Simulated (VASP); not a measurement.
A cell of Be (hcp) near equilibrium:

```xyz
2
Lattice="1.1334 -1.9630 0.0000 1.1334 1.9630 0.0000 0.0000 0.0000 3.5575" Properties=species:S:1:pos:R:3 pbc="T T T"
Be     1.1334     0.6543     0.8894
Be     1.1334    -0.6543     2.6681
```

All values below come from PBE GGA, VASP's PBE PAW potentials (set 64) (plane waves; VASP).

```tsv
run	ΔE (meV/atom)	σxx	σyy	σzz	largest shear component, with its sign (GPa)	largest force (eV/Å)
as it is	0.0	-0.90	-0.90	1.90	0.00	0.000
after one change	40.2	-5.66	3.58	4.85	0.00	0.840
```
Stress is in GPa, positive when the cell is compressed.

Q: What was changed between the two runs?
(A) isotropic strain of -3.0 %
(B) biaxial strain of +1.0 % in the xz plane with the ions relaxed
(C) atom 2 (Be) moved by 0.150 Å along x
(D) atom 1 (Be) moved by -0.200 Å along y

A: D, atom 1 (Be) moved by -0.200 Å along y

The compound is Be in the hcp structure.
